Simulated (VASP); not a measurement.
# NaY (P4/mmm) in VASP: further runs, part 2 of 2

VASP 6.6.1. The steps go on from the part before.

### Step 3. Relaxation of cell and atoms, PBEsol

This run uses another cell than the first one, of 35.97 Å³/atom.

The input, INCAR:

```
SYSTEM = NaY
  PREC = Accurate
  ENCUT = 600
  EDIFF = 1E-6
  ISMEAR = 1
  SIGMA = 0.1
  LREAL = .False.
  LASPH = .True.
  NELM = 80
  ALGO = Normal
  ISIF = 3
  LWAVE = .False.
  LCHARG = .False.
  GGA = PS
  IBRION = 2
  NSW = 60
  EDIFFG = -0.02
```

The input, KPOINTS:

```
regular mesh
0
Gamma
  4 4 4
  0 0 0
```

The input, POSCAR:

```
NaY
1.0
    5.2400000000      0.0000000000      0.0000000000
    0.0000000000      5.2400000000      0.0000000000
    0.0000000000      0.0000000000      5.2400000000
Na Y
2 2
Direct
    0.0000000000      0.0000000000      0.0000000000
    0.0000000000      0.5000000000      0.5000000000
    0.5000000000      0.0000000000      0.5000000000
    0.5000000000      0.5000000000      0.0000000000
```

Potentials or basis: VASP PAW PBE potentials, release 64 (Na_pv, Y_sv).

On the command line:

```sh
$ cat potpaw_PBE.64/Na_pv/POTCAR potpaw_PBE.64/Y_sv/POTCAR > POTCAR
$ mpirun -np 1 vasp_std > vasp.out
```

OUTCAR:

```text
SYSTEM = NaY
   PREC = Accurate
   ENCUT = 600
   EDIFF = 1E-6
   ISMEAR = 1
   LREAL = .False.
   LASPH = .True.
   NELM = 80
   ISIF = 3
   GGA = PS
   IBRION = 2
   NSW = 60
   EDIFFG = -0.02

 ion  position               nearest neighbor table
   1  0.000  0.000  0.000-
   2  0.000  0.500  0.500-
   3  0.500  0.000  0.500-   4 3.71   4 3.71   4 3.71   4 3.71
   4  0.500  0.500  0.000-   3 3.71   3 3.71   3 3.71   3 3.71

  LATTYP: Found a simple cubic cell.
 ALAT       =     5.2400000000

  Lattice vectors:

 A1 = (   5.2400000000,   0.0000000000,   0.0000000000)
 A2 = (   0.0000000000,   5.2400000000,   0.0000000000)
 A3 = (   0.0000000000,   0.0000000000,   5.2400000000)

Analysis of symmetry for initial positions (statically):
=====================================================================
 Subroutine PRICEL returns following result:

  LATTYP: Found a simple tetragonal cell.
 ALAT       =     3.7052395334
 C/A-ratio  =     1.4142135624

  Lattice vectors:

 A1 = (   0.0000000000,   2.6200000000,  -2.6200000000)
 A2 = (   0.0000000000,   2.6200000000,   2.6200000000)
 A3 = (   5.2400000000,   0.0000000000,   0.0000000000)

   2 primitive cells build up your supercell.

 Routine SETGRP: Setting up the symmetry group for a
 simple cubic supercell.

 Subroutine GETGRP returns: Found 16 space group operations
 (whereof 16 operations were pure point group operations)
 out of a pool of 48 trial point group operations.

The static configuration has the point symmetry D_4h.

Analysis of symmetry for dynamics (positions and initial velocities):
=====================================================================
 Subroutine PRICEL returns following result:

  LATTYP: Found a simple tetragonal cell.
 ALAT       =     3.7052395334
 C/A-ratio  =     1.4142135624

  Lattice vectors:

 A1 = (   0.0000000000,   2.6200000000,  -2.6200000000)
 A2 = (   0.0000000000,   2.6200000000,   2.6200000000)
 A3 = (   5.2400000000,   0.0000000000,   0.0000000000)

   2 primitive cells build up your supercell.

 Routine SETGRP: Setting up the symmetry group for a
 simple cubic supercell.

 Subroutine GETGRP returns: Found 16 space group operations
 (whereof 16 operations were pure point group operations)
 out of a pool of 48 trial point group operations.

The dynamic configuration has the point symmetry D_4h.

 Subroutine INISYM returns: Found 16 space group operations
 (whereof 16 operations are pure point group operations),
 and found     2 'primitive' translations

----------------------------------------------------------------------------------------

                                     Primitive cell

  volume of cell :      71.9389

  direct lattice vectors                    reciprocal lattice vectors
     0.000000000  2.620000000 -2.620000000     0.000000000  0.190839695 -0.190839695
     0.000000000  2.620000000  2.620000000     0.000000000  0.190839695  0.190839695
[... 31 lines left out ...]

  Shift w.r.t. Gamma in fractional coordinates (k-lattice)
     0.000000000  0.000000000  0.000000000

 Subroutine IBZKPT returns following result:
 ===========================================

 Found     18 irreducible k-points:

 Following reciprocal coordinates:
            Coordinates               Weight
  0.000000  0.000000  0.000000      1.000000
  0.250000  0.000000  0.000000      2.000000
  0.000000  0.250000  0.000000      4.000000
  0.500000  0.000000  0.000000      1.000000
  0.000000  0.500000  0.000000      2.000000
  0.250000  0.250000  0.000000      8.000000
[... 10 lines left out ...]
  0.250000  0.500000  0.500000      2.000000
  0.500000  0.500000  0.500000      1.000000
   k-points           NKPTS =     18   k-points in BZ     NKDIM =     18   number of bands    NBANDS=     22
   number of dos      NEDOS =    301   number of ions     NIONS =      4
   total plane-waves  NPLWV =  74088
   dimension x,y,z NGX =    42 NGY =   42 NGZ =   42
   dimension x,y,z NGXF=    84 NGYF=   84 NGZF=   84
   ions per type =               2   2
   NGX,Y,Z   is equivalent  to a cutoff of  13.33, 13.33, 13.33 a.u.
   NGXF,Y,Z  is equivalent  to a cutoff of  26.65, 26.65, 26.65 a.u.
 SYSTEM =  NaY
   PREC   = accura    normal or accurate (medium, high low for compatibility)
   ISTART =      0    job   : 0-new  1-cont  2-samecut
   ICHARG =      2    charge: 1-file 2-atom 10-const
   ISPIN  =      1    spin polarized calculation?
   LNONCOLLINEAR =      F non collinear calculations
   LSORBIT =      F    spin-orbit coupling
   LASPH  =      T    aspherical Exc in radial PAW
   ENCUT  =  600.0 eV  44.10 Ry    6.64 a.u.  10.47 10.47 10.47*2*pi/ulx,y,z
   NELM   =     80;   NELMIN=  2; NELMDL= -5     # of ELM steps
   EDIFF  = 0.1E-05   stopping-criterion for ELM
   LREAL  =      F    real-space projection
   EDIFFG = -.2E-01   stopping-criterion for IOM
   NSW    =     60    number of steps for IOM
   IBRION =      2    ionic relax: 0-MD 1-quasi-New 2-CG
   NFREE  =      1    steps in history (QN), initial steepest desc. (CG)
   ISIF   =      3    stress and relaxation
   ISYM   =      2    0-nonsym 1-usesym 2-fastsym
   POTIM  = 0.5000    time-step for ionic-motion
   TEBEG  =    0.0;   TEEND  =   0.0 temperature during run
   PSTRESS=    0.0 pullay stress
   NELECT =      36.0000    total number of electrons
   NUPDOWN=      -1.0000    fix difference up-down
   EMIN   =  10.00;   EMAX   =-10.00  energy-range for DOS
   EFERMI =   0.00;   METHOD = LEGACY
   ISMEAR =     1;   SIGMA  =   0.10  broadening in eV -4-tet -1-fermi 0-gaus
   EFERMI_NEDOS =   21; number of points for ismear=-14 and -15
   IALGO  =     38    algorithm
   IMIX   =      4    mixing-type and parameters
     AMIX     =   0.40;   BMIX     =  1.00
     AMIX_MAG =   1.60;   BMIX_MAG =  1.00
  volume/ion in A,a.u.               =      35.97       242.73
  Fermi-wavevector in a.u.,A,eV,Ry     =   1.031599  1.949440 14.479281  1.064197
  Thomas-Fermi vector in A             =   2.165755
   LORBIT       =      0    0 simple, 1 ext, 2 COOP (PROOUT), +10 PAW based schemes
   GGA     = PS    functional components
   LHFCALC =     F    Hartree Fock is set to
   AEXX    =    0.0000 exact exchange contribution
   IVDW    =     0    specifies the selected vdW correction
   LEPSILON=     F    determine dielectric tensor
   LRPA    =     F    only Hartree local field effects (RPA)
 conjugate gradient relaxation of ions
 non-spin polarized calculation
 Methfessel and Paxton  Order N= 1 SIGMA  =   0.10
  energy-cutoff  :      600.00
  volume of cell :      143.88
 maximum number of plane-waves:      4828
 NGX is ok and might be reduce to    42
   NGX = 21   NGY = 21   NGZ = 21

--------------------------------------- Ionic step        1  -------------------------------------------

 number of electron      35.9999973 magnetization

 Free energy of the ion-electron system (eV)
  ---------------------------------------------------
  ext. energy  EPLUGINS =         0.00000000
  ---------------------------------------------------
  free energy    TOTEN  =       -14.60495446 eV

  energy without entropy =      -14.60281829  energy(sigma->0) =      -14.60424241

------------------------ aborting loop because EDIFF is reached ----------------------------------------

  FORCE on cell =-STRESS in cart. coord.  units (eV):
  Direction    XX          YY          ZZ          XY          YZ          ZX
  --------------------------------------------------------------------------------------
  -------------------------------------------------------------------------------------
  Total       -1.1317843     -2.8195265     -2.8195265      0.0000000      0.0000000      0.0000000
  in kB      -12.6031877    -31.3973432    -31.3973432      0.0000000      0.0000000      0.0000000
  external PRESSURE =     -25.1326247 kB  Pullay stress =       0.0000000 kB
[... 95 lines left out ...]
  FREE ENERGIE OF THE ION-ELECTRON SYSTEM (eV)
  ---------------------------------------------------
  free  energy   TOTEN  =       -14.8159162064 eV

  energy  without entropy=      -14.8151416337  energy(sigma->0) =      -14.81565802

[... ionic steps 4 to 7 ...]

--------------------------------------- Ionic step        8  -------------------------------------------

 number of electron      35.9999981 magnetization

------------------------ aborting loop because EDIFF is reached ----------------------------------------
[... 71 lines left out ...]
--------------------------------------- Ionic step       10  -------------------------------------------

 number of electron      36.0000014 magnetization

 Free energy of the ion-electron system (eV)
  ---------------------------------------------------
  ext. energy  EPLUGINS =         0.00000000
  ---------------------------------------------------
  free energy    TOTEN  =       -14.99192364 eV

  energy without entropy =      -14.98634910  energy(sigma->0) =      -14.99006546

 E-fermi :   1.9314     XC(G=0):  -8.3987

 val. band max:        1.9242519256   @ k =   0.0000   0.2500   0.2500
 cond. band min:       1.9707752722   @ k =   0.0000   0.2500   0.0000
 fundamental gap:      0.0465233466
 Fermi energy:         1.9313985371

 k-point     1 :       0.0000    0.0000    0.0000
  band No.  band energies     occupation
      1     -41.1371      2.00000
      2     -41.0102      2.00000
      3     -22.1169      2.00000
      4     -22.1169      2.00000
      5     -22.0518      2.00000
      6     -22.0518      2.00000
[... 470 lines left out ...]
  FREE ENERGIE OF THE ION-ELECTRON SYSTEM (eV)
  ---------------------------------------------------
  free  energy   TOTEN  =       -14.9919236394 eV

  energy  without entropy=      -14.9863490988  energy(sigma->0) =      -14.99006546

 reached required accuracy - stopping structural energy minimisation
```

CONTCAR:

```text
NaY
   1.00000000000000
     5.8685504598039984   -0.0000000000000000    0.0000000000000000
     0.0000000000000000    4.6267080632536413    0.0000000000000000
    -0.0000000000000000    0.0000000000000000    4.6267080632536413
  Na              Y
     2     2
Direct
     0.0000000000000000    0.0000000000000000    0.0000000000000000
     0.0000000000000000    0.5000000000000000    0.5000000000000000
     0.5000000000000000    0.0000000000000000    0.5000000000000000
     0.5000000000000000    0.5000000000000000    0.0000000000000000

  0.00000000E+00  0.00000000E+00  0.00000000E+00
  0.00000000E+00  0.00000000E+00  0.00000000E+00
  0.00000000E+00  0.00000000E+00  0.00000000E+00
  0.00000000E+00  0.00000000E+00  0.00000000E+00
```

It took 9 min on 1 thread of Oxide Virtual Turin-like, shared host; peak memory 0.29 GiB.

Results:

* Free energy: -14.9919 eV
* Relaxed volume: 31.41 Å³/atom
* Relaxed cell: a = 5.869 Å, b = 4.627 Å, c = 4.627 Å, α = 90.00°, β = 90.00°, γ = 90.00°
* Space group after relaxing (to 0.1 Å): P4/mmm (No. 123)
* Energy gained by relaxing: 96.7 meV/atom
* Ionic steps: 10
* Pressure after relaxing: 0.0 GPa
* Band gap on the k mesh: zero (bands 18 and 19 overlap by 0.21 eV)

Step by step:
| step | energy change (eV) | largest force (eV/Å) | pressure (GPa) | volume (Å³) |
| --- | --- | --- | --- | --- |
| 1 | 0.0000 | 0.0000 | -2.51 | 143.88 |
| 2 | -0.1607 | 0.0000 | -1.17 | 132.43 |
| 3 | -0.2110 | 0.0000 | 0.18 | 124.36 |
| 4 | -0.2123 | 0.0000 | 0.47 | 122.89 |
| 5 | -0.2515 | 0.0000 | 0.62 | 122.52 |
| 6 | -0.3454 | 0.0000 | 0.87 | 120.89 |
| 7 | -0.2009 | 0.0000 | 3.00 | 115.57 |
| 8 | -0.3649 | 0.0000 | 1.18 | 119.74 |
| 9 | -0.3832 | 0.0000 | -0.45 | 128.24 |
| 10 | -0.3870 | 0.0000 | 0.04 | 125.62 |

Final structure:
```xyz
4
Lattice="5.8686 0.0000 0.0000 0.0000 4.6267 0.0000 0.0000 0.0000 4.6267" Properties=species:S:1:pos:R:3 pbc="T T T"
Na    0.0000    0.0000    0.0000
Na    0.0000    2.3134    2.3134
Y     2.9343    0.0000    2.3134
Y     2.9343    2.3134    0.0000
```

Caveat: the PAW data sets were made with another functional, which shifts forces and pressure a little.

The gap in the log of VASP goes by the Fermi energy; the results here count the filled bands.